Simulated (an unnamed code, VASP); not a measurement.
## Cross-check of Be3CoN between VASP and the unnamed code

Wanted: the spread between two codes on one cell, functional and k mesh. The cell is taken from a series of runs on this material, whose earlier steps may have relaxed, scaled, displaced or heated it; both programs get it as it stands.

Main program and level: unnamed code; plane waves, with VASP 6.6.1 beside it; PBE.

**1. The starting structure**

The structure is cubic, space group Pm-3m (No. 221). The conventional cell has a = 3.610 Å, b = 3.610 Å, c = 3.610 Å, α = 90.00°, β = 90.00°, γ = 90.00°. Nearest to Co lie 12 Be at 2.55 Å. Nearest to N lie 6 Be at 1.80 Å. Nearest to Be lie 2 N at 1.80 Å. Farther neighbours and most contacts between anions are not listed.

Structure file:

```cif
data_structure
_symmetry_space_group_name_H-M 'Pm-3m'
_symmetry_Int_Tables_number 221
_cell_length_a 3.6100
_cell_length_b 3.6100
_cell_length_c 3.6100
_cell_angle_alpha 90.000
_cell_angle_beta 90.000
_cell_angle_gamma 90.000
_cell_volume 47.05
loop_
_atom_site_label
_atom_site_type_symbol
_atom_site_symmetry_multiplicity
_atom_site_Wyckoff_symbol
_atom_site_fract_x
_atom_site_fract_y
_atom_site_fract_z
_atom_site_occupancy
Co1 Co 1 b 0.50000 0.50000 0.50000 1
N1 N 1 a 0.00000 0.00000 0.00000 1
Be1 Be 3 d 0.00000 0.00000 0.50000 1
```

**2. The unnamed code: relaxation of cell and atoms, PBE**

The unnamed code runs on its PAW soft_1 files.

The relaxed volume is the usual yardstick between codes: in a stiff, nearly cubic crystal its relative difference is about their pressure difference at one cell divided by the bulk modulus.

The input, input.yaml:

```yaml
crystal:
  lattice:
    - [3.61, 0.0, 0.0]
    - [0.0, 3.61, 0.0]
    - [0.0, 0.0, 3.61]
  atoms:
    - { symbol: Co, position: [0.5, 0.5, 0.5], spin: 2.0 }
    - { symbol: "N", position: [0.0, 0.0, 0.0] }
    - { symbol: Be, position: [0.0, 0.0, 0.5] }
    - { symbol: Be, position: [0.0, 0.5, 0.0] }
    - { symbol: Be, position: [0.5, 0.0, 0.0] }
magnetization:
  spin_polarized: true
kpoints:
  mp_grid: { grid: [7, 7, 7] }
scf:
  occupations: { method: fermi_dirac, width: 0.05 }
hamiltonian:
  xc: pbe
  pseudopotentials: { kind: paw, paw: { folder: soft_1 } }
relax:
  f_tol: 0.015
  max_steps: 70
  cell: {}
output:
  forces: true
  stress: true
```

Command:

```sh
> dft run input.yaml --threads 4 --pin off --max-ram 8192MiB --backend cpu --events-out ev --progress --plain --runs-dir out
```

Numbers of over 12 decimals in the logs are rounded to 6 here.

What it wrote:

```text
Engine: dft, x86_64-unknown-linux-gnu
Pseudopotentials: kind: paw
Pseudopotential: Co, paw, valence charge 17, recommended cutoff 420 eV (normal), soft_1/Co.paw
Pseudopotential: N, paw, valence charge 5, recommended cutoff 420 eV (normal), soft_1/N.paw
Pseudopotential: Be, paw, valence charge 2, recommended cutoff 420 eV (normal), soft_1/Be.paw
Functional definition: PBE
  parameter kappa = 0.804
  parameter beta = 0.066725
  exchange = pbe_x(kappa = kappa, mu = beta*pi^2/3)
  correlation = pbe_c(beta = beta)
Crystal: 5 atoms, lattice volume = 47.046 Å³
Basis set: ecut = 420 eV, 925 PW (Γ), exchange–correlation on 50×50×50 points (8 copies of the dense FFT grid, shifted against one another)
Bands: 20, of which v1, the nominal top of the filled ones, is band 14 counted from 1 (13 counted from 0)
Symmetry: 48 space group operations
Space group: Pm-3m (ITA 221), of the structure as read, at distance tolerance 3.6e-5 Å
Magnetic group: BNS 221.92 (UNI 1594), of the structure as read, at distance tolerance 3.6e-5 Å
k-points: 20 of 343
Non-local potential: Co, projectors of the file, l = 0: 3, l = 1: 2, l = 2: 3, l = 3: 1
Non-local potential: N, projectors of the file, l = 0: 2, l = 1: 2, l = 2: 1
Non-local potential: Be, projectors of the file, l = 0: 2, l = 1: 2, l = 2: 1
PAW form: soft (Blöchl's): semilocal exchange-correlation on the pseudo side does not see the compensation charge
PAW one-centre angular grid: Co, 590 points (default); XC on 64 Gauss nodes
PAW one-centre angular grid: N, 110 points (default); XC on 64 Gauss nodes
PAW one-centre angular grid: Be, 110 points (default); XC on 64 Gauss nodes
Initial density: superposition of atomic densities (chi_scale 0.1, normalization cell, long waves kept (reshape's long-wave potential 0.02 eV rms))
Starting moments: Σ|m| = 2 μB on 1 of 5 sites
Initial wavefunctions: pseudopotential atomic-orbital guess
Functional: x = pbe(κ = 0.804, μ = 0.219515), c = pbe(β = 0.066725)
SCF iter   1: F=—  HF=-5786.659448 eV  |F-HF|=—  |Δ(HF+E_count)|=         —  Δρ=1.22e-1 (↑6.83e-2 ↓1.22e-1)  dr2=1.31e1  dr2_m=3.79e-1  M=1.149 μB ∫|m|=1.619 μB  β_m=0.30  ethr=3.10e-3  ⟨swp⟩=5.6  Hψ=3520  notcnv=0
Mixer restart at iter 1: flushing history
preconditioner: auto → Kerker (q_TF=auto, 2.502 Å⁻¹)  [metal: Δε(μ)=0.010 eV  Ē_g=8.816 eV  σ=0.050 eV  W_gap=0.05  n_scr=18 (ndim 8)  ℏωp=24.2 eV  f_vac=0.000  D(μ)=5.44/eV (n_scr^D=80)]
spin=Collinear: Kerker preconditioning applied to the charge; magnetization (m = ρ↑ − ρ↓) channel mixes plain (no charge-response kernel on spin).
SCF iter   2: F=—  HF=-5787.813573 eV  |F-HF|=—  |Δ(HF+E_count)|=    1.15e0  Δρ=4.21e-2 (↑1.32e-2 ↓4.21e-2)  dr2=1.26e0  dr2_m=1.92e-1  M=1.178 μB ∫|m|=1.680 μB  β_m=0.35  ethr=3.10e-3  ⟨swp⟩=2.9  Hψ=2004  notcnv=0  defer=28
SCF iter   3: F=—  HF=-5787.942538 eV  |F-HF|=—  |Δ(HF+E_count)|=   1.29e-1  Δρ=3.81e-2 (↑1.05e-2 ↓3.81e-2)  dr2=1.01e0  dr2_m=1.68e-1  M=1.016 μB ∫|m|=1.614 μB  β_m=0.48  ethr=3.10e-3  ⟨swp⟩=2.0  Hψ=1302  notcnv=0  defer=30
SCF iter   4: F=—  HF=-5788.057947 eV  |F-HF|=—  |Δ(HF+E_count)|=   1.15e-1  Δρ=2.08e-2 (↑2.08e-2 ↓6.26e-3)  dr2=1.21e-1  dr2_m=3.77e-2  M=0.809 μB ∫|m|=1.458 μB  β_m=0.78  ethr=3.10e-3  ⟨swp⟩=2.4  Hψ=1263  notcnv=0  defer=30
SCF iter   5: F=—  HF=-5788.120454 eV  |F-HF|=—  |Δ(HF+E_count)|=         —  Δρ=1.56e-2 (↑1.56e-2 ↓3.55e-3)  dr2=9.27e-2  dr2_m=2.05e-2  M=0.739 μB ∫|m|=1.328 μB  β_m=0.78  ethr=4.32e-4  ⟨swp⟩=2.4  Hψ=1624  notcnv=0  defer=33
Mixer restart at iter 5: flushing history
SCF iter   6: F=—  HF=-5788.145845 eV  |F-HF|=—  |Δ(HF+E_count)|=   2.54e-2  Δρ=1.43e-2 (↑8.86e-3 ↓1.43e-2)  dr2=1.61e-1  dr2_m=3.42e-3  M=0.714 μB ∫|m|=1.301 μB  β_m=0.60  ethr=3.31e-4  ⟨swp⟩=2.6  Hψ=1606  notcnv=0  defer=33
SCF iter   7: F=—  HF=-5788.109414 eV  |F-HF|=—  |Δ(HF+E_count)|=   3.64e-2  Δρ=4.46e-3 (↑4.46e-3 ↓1.36e-3)  dr2=9.57e-3  dr2_m=1.35e-3  M=0.731 μB ∫|m|=1.313 μB  β_m=0.61  ethr=3.31e-4  ⟨swp⟩=2.4  Hψ=1824  notcnv=0  defer=33
SCF iter   8: F=—  HF=-5788.109267 eV  |F-HF|=—  |Δ(HF+E_count)|=   1.48e-4  Δρ=1.33e-3 (↑1.33e-3 ↓5.24e-4)  dr2=7.00e-4  dr2_m=2.50e-4  M=0.729 μB ∫|m|=1.304 μB  β_m=0.60  ethr=3.42e-5  ⟨swp⟩=2.5  Hψ=1262  notcnv=0  defer=33
SCF iter   9: F=—  HF=-5788.109146 eV  |F-HF|=—  |Δ(HF+E_count)|=   1.21e-4  Δρ=3.62e-4 (↑1.33e-4 ↓3.62e-4)  dr2=7.81e-5  dr2_m=1.57e-5  M=0.728 μB ∫|m|=1.300 μB  β_m=0.80  ethr=2.50e-6  ⟨swp⟩=2.3  Hψ=1182  notcnv=0  defer=33
SCF iter  10: F=—  HF=-5788.109144 eV  |F-HF|=—  |Δ(HF+E_count)|=   1.69e-6  Δρ=1.22e-4 (↑8.02e-5 ↓1.22e-4)  dr2=1.83e-5  dr2_m=2.09e-7  M=0.727 μB ∫|m|=1.297 μB  β_m=0.78  ethr=2.79e-7  ⟨swp⟩=2.3  Hψ=1104  notcnv=0  defer=33
SCF iter  11: F=—  HF=-5788.109142 eV  |F-HF|=—  |Δ(HF+E_count)|=   2.47e-6  Δρ=5.07e-5 (↑1.94e-5 ↓5.07e-5)  dr2=1.37e-6  dr2_m=1.39e-7  M=0.728 μB ∫|m|=1.298 μB  β_m=0.89  ethr=6.53e-8  ⟨swp⟩=2.0  Hψ=953  notcnv=0  defer=33
[...]
SCF iter  14: F=-5788.450759 eV  HF=-5788.450759 eV  |F-HF|=0.00e0  |Δ(HF+E_count)|=  3.64e-12  Δρ=1.91e-8 (↑1.57e-8 ↓1.91e-8)  dr2=3.74e-13  dr2_m=3.76e-15  M=0.202 μB ∫|m|=0.515 μB  ethr=1.00e-12  ⟨swp⟩=2.1  Hψ=2139  notcnv=0
SCF 5 converged in 14 iterations: F = -5788.450759 eV  dr2 = 3.74e-13
relax step   5: F+E_penalty+E_count = -5788.45075909 eV  Δ(F+E_penalty+E_count) = +3.197e-3 eV  max|allowed force component| = 1.037e-29 eV/Å  Δτ_max = 0.0000 Å  P = -0.079 GPa  Ω = 41.048 Å³  stress off target by 7.90e-2 GPa  SCF on the basis re-selected at this cell (its energy is not comparable with the rows above)  (14 SCF iters)
[...]
relax step   6: F+E_penalty+E_count = -5788.45078398 eV  Δ(F+E_penalty+E_count) = -2.489e-5 eV  max|allowed force component| = 4.018e-29 eV/Å  Δτ_max = 0.0000 Å  P = -0.002 GPa  Ω = 41.028 Å³  energy of the carried Pulay correction = +1.996e-5 eV  (9 SCF iters, dr2 threshold 1.56e-8 eV, accepted)
[...]
relax step   7: F+E_penalty+E_count = -5788.45078398 eV  Δ(F+E_penalty+E_count) = -2.465e-10 eV  max|allowed force component| = 6.061e-29 eV/Å  Δτ_max = 0.0000 Å  P = -0.002 GPa  Ω = 41.028 Å³  stress off target by 2.32e-3 GPa  SCF on the basis re-selected at this cell (its energy is not comparable with the rows above)  (5 SCF iters)
basis re-selected at this cell: Δ(F+E_penalty+E_count) = -2.465e-10 eV, ΔP = -0.001 GPa vs the last step (what re-selecting the basis moved, of the pressure what is left beyond the Pulay correction that the steps carried, after the strain that the cell walked since its last selection, with what the two solves' SCF thresholds leave and, on support functions, any second-order correction that the steps lacked; it is no  [...]
SCF converged after 5 iterations
Magnetization: 0.2016 μB (14.1008 up, 13.8992 down)
Absolute magnetization: 0.5127 μB (∫|ρ↑−ρ↓|, with the PAW one-centre terms)
Spin contamination: 0.0455 ħ² per cell (⟨S²⟩ above its minimum at these occupations)
Per-site moments (μB) at R_I (Å): [(0.353939, 1.006014), (-0.038625, 0.711359), (-0.00692691, 0.711359), (-0.00692691, 0.711359), (-0.00692691, 0.711359)]
Free energy (F): -5788.450784 eV
Harris-Foulkes:  -5788.450784 eV  (|F-HF|=3.73e-11)
Internal energy: -5788.438196 eV  (E = F + TS)
E sigma→0 (E₀):  -5788.444490 eV
Entropy (-TS):   -0.012588 eV (-2.518 meV/atom)
Fermi energy:    11.203959 eV
--- Per-component energies (eV) ---
  E_band       = -311.694175
  E_kinetic    = 490.126527
  E_local      = -3889.890240  (includes V_loc(G=0)·N_el)
  E_nonlocal   = 487.515532
  E_hartree    = 1724.523217
  E_xc         = -212.898373
  E_vxc        = -256.185418  (∫ρ·V_xc dr)
  E_paw        = -1883.108261  (= ΣΔE_a)
  E_vpaw       = -592.307372  (= ΣTr[D̂ρ^β])
  E_aug_tail   = 0.000862  (compensation charges beyond the density's cutoff)
  E_ewald      = -2504.707459
  E_smearing   = -0.012588  (= −TS)
  E_closure    = 0.000000  (closes the sum)
  Σ components = -5788.450784   (vs F -5788.450784, Δ=0.00e0)
--- Forces (eV/Å), atoms counted from 1 ---
  atom   1  Co    -0.00000000     0.00000000     0.00000000
  atom   2  N      0.00000000     0.00000000     0.00000000
  atom   3  Be    -0.00000000     0.00000000     0.00000000
  atom   4  Be     0.00000000     0.00000000    -0.00000000
  atom   5  Be     0.00000000    -0.00000000    -0.00000000
  max |Σ_I F_I| component: 7.56e-29 eV/Å
--- Stress (GPa, compression-positive) ---
       -0.002321       0.000000       0.000000
        0.000000      -0.002321       0.000000
        0.000000       0.000000      -0.002321
  P = ⅓ Tr σ = -0.0023 GPa (-0.023 kbar)
--- Relaxed structure (5 steps of the walk, 5 accepted, 2 SCFs on fresh bases) ---
  F+E_penalty+E_count = -5788.45078398 eV   max|allowed force component| = 6.061e-29 eV/Å   (the final SCF, on the basis selected at the relaxed cell)
  cell:  # Å, volume = 41.0284 Å³
    - [3.449014, 0, 0]
    - [0, 3.449014, 0]
    - [0, 0, 3.449014]
  atoms:
    - { symbol: Co, position: [0.500000, 0.500000, 0.500000] }
    - { symbol: N, position: [0, 0, 0] }
    - { symbol: Be, position: [0, 0, 0.500000] }
    - { symbol: Be, position: [0, 0.500000, 0] }
    - { symbol: Be, position: [0.500000, 0, 0] }
```

Elapsed: 5.1 s, on 4 threads of Intel Xeon Platinum 8488C (Sapphire Rapids), shared host; peak memory 0.46 GiB.

Reading the cycles: dr2 is the Hartree energy of the density residual (eV), the measure of convergence; HF is the Harris–Foulkes estimate of the energy, which meets the free energy F at convergence.

[end of part 1 of 2]

[Lines on the potential files, build, host, timing and source positions are cut from VASP's logs without a mark.]

[Logs are printed without paths, hosts, clocks, repeated set-up lines and the standing remarks that a program may print on its own settings, such as how far it seeks lower states.]

[Hosts, paths, dates, database ids (printed as entryN), source tags and the programs' standing remarks are cut or masked in the printed files.]

[VASP runs that did not converge can be left out without a line of their own.]
